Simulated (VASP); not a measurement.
Data:

```xyz
4
Lattice="3.1853 0.0000 0.0000 -1.5927 2.7586 0.0000 0.0000 0.0000 24.8781" Properties=species:S:1:pos:R:3 pbc="T T T"
Mg     1.5927     0.9195     8.6148
Mg     1.5927     0.9195    13.7138
Mg     0.0000     1.8390    11.1643
Mg     0.0000     1.8390    16.2633
```

All values below come from r2SCAN meta-GGA, VASP's PBE PAW potentials (set 64) (plane waves; VASP). Settings: PREC = Normal, EDIFF = 1E-5, 400 eV cut-off, 10×10×1 Γ-centred mesh, first-order Methfessel-Paxton smearing of 0.10 eV, potentials Mg.

Q: The ions are relaxed. Predict the relaxed structure.

A: 
```xyz
4
Lattice="3.1853 0.0000 0.0000 -1.5927 2.7586 0.0000 0.0000 0.0000 24.8781" Properties=species:S:1:pos:R:3 pbc="T T T"
Mg     1.5927     0.9195     8.4540
Mg     1.5927     0.9195    13.7639
Mg     0.0000     1.8390    11.1142
Mg     0.0000     1.8390    16.4241
```

Q: How much energy does the relaxation gain?

A: The energy (σ→0) changes by -5.7 meV/atom, in 9 ionic steps.

```csv
step,E(σ→0) (eV),max force (eV/Å),pressure (GPa),volume (Å³)
1,-15.9133,0.129,-0.42,218.60
2,-15.9148,0.121,-0.45,218.60
3,-15.9190,0.101,-0.52,218.60
4,-15.9255,0.084,-0.65,218.60
5,-15.9288,0.183,-0.85,218.60
6,-15.9295,0.155,-0.78,218.60
7,-15.9323,0.122,-0.83,218.60
8,-15.9359,0.034,-0.93,218.60
9,-15.9360,0.026,-0.93,218.60
```

The cell is a thin slab with vacuum, built from Mg (hcp): (001) face.
